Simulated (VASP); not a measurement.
Calculation: HSE06 screened hybrid, VASP's PBE PAW potentials (set 64) (plane waves; VASP).

A VASP calculation is set up with these files.

File KPOINTS_OPT:
```
named points and PBE's band edges
5
Reciprocal
  0.000000   0.000000   0.000000 1 ! GAMMA
  0.500000   0.500000   0.500000 1 ! R
  0.500000   0.500000   0.000000 1 ! M
  0.000000   0.500000   0.000000 1 ! X
  0.000000   0.464290   0.000000 1 ! near an edge
```

**KPOINTS**
```
Automatic mesh
0
Gamma
6 6 6
0 0 0
```

**POSCAR**
```
TlCl
1
    3.8948867623     0.0000000000     0.0000000000
    0.0000000000     3.8948867623     0.0000000000
    0.0000000000     0.0000000000     3.8948867623
Tl Cl
1 1
Direct
  0.0000000000   0.0000000000   0.0000000000
  0.5000000000   0.5000000000   0.5000000000
```

### INCAR
```
AEXX=0.25
ALGO=Normal
EDIFF=1E-6
ENCUT=520
GGA=PE
HFSCREEN=0.2
ISIF=2
ISMEAR=0
ISYM=3
LASPH=.TRUE.
LCHARG=.FALSE.
LHFCALC=.TRUE.
LMAXMIX=4
LREAL=.FALSE.
LWAVE=.FALSE.
NELM=60
PREC=Accurate
PRECFOCK=Fast
SIGMA=0.05
SYSTEM=TlCl
```

POTCAR, in this order: Tl_d Cl (PBE.64 set). Program: vasp_std. Read from the step before: WAVECAR.

Output

### OSZICAR
```
       N       E                     dE             d eps       ncg     rms          rms(c)
DAV:   1    -0.719538803382E+01   -0.71954E+01   -0.35040E-01   560   0.496E+00    0.883E-01
DAV:   2    -0.719669095252E+01   -0.13029E-02   -0.31405E-02   566   0.102E+00    0.457E-01
DAV:   3    -0.719539583061E+01    0.12951E-02   -0.31572E-03   696   0.453E-01    0.238E-01
DAV:   4    -0.719521961905E+01    0.17621E-03   -0.59035E-04   566   0.189E-01    0.145E-01
DAV:   5    -0.719516614157E+01    0.53477E-04   -0.55543E-05   614   0.675E-02    0.835E-02
DAV:   6    -0.719514265544E+01    0.23486E-04   -0.11895E-05   614   0.324E-02    0.447E-02
DAV:   7    -0.719513466924E+01    0.79862E-05   -0.47359E-06   596   0.186E-02    0.234E-02
DAV:   8    -0.719513210604E+01    0.25632E-05   -0.16381E-06   554   0.110E-02    0.127E-02
DAV:   9    -0.719513134590E+01    0.76014E-06   -0.61350E-07   280   0.672E-03
   1 F= -.71951313E+01 E0= -.71951313E+01  d E =-.160989E-16
       N       E                     dE             ncg
```

OUTCAR:
```
------------------------ aborting loop because EDIFF is reached ----------------------------------------
  FORCE on cell =-STRESS in cart. coord.  units (eV):
  Direction    XX          YY          ZZ          XY          YZ          ZX
  --------------------------------------------------------------------------------------
  Total       -0.0949292     -0.0949292     -0.0949292      0.0000000     -0.0000000     -0.0000000
  in kB       -2.5741016     -2.5741016     -2.5741016      0.0000000     -0.0000000     -0.0000000
  external PRESSURE =      -2.5741016 kB  Pullay stress =       0.0000000 kB
  volume of cell :       59.09
      direct lattice vectors                 reciprocal lattice vectors
     3.894886762  0.000000000  0.000000000     0.256746874  0.000000000  0.000000000
     0.000000000  3.894886762  0.000000000     0.000000000  0.256746874  0.000000000
     0.000000000  0.000000000  3.894886762     0.000000000  0.000000000  0.256746874
  FREE ENERGIE OF THE ION-ELECTRON SYSTEM (eV)
  ---------------------------------------------------
  free  energy   TOTEN  =        -7.1951313459 eV

  energy  without entropy=       -7.1951313459  energy(sigma->0) =       -7.19513135

  exchange ACFDT corr.  =         0.00000000  see jH, gK, PRB 81, 115126
```
(Selected blocks of OUTCAR.)

The compound is TlCl in the CsCl type structure. It was relaxed first.
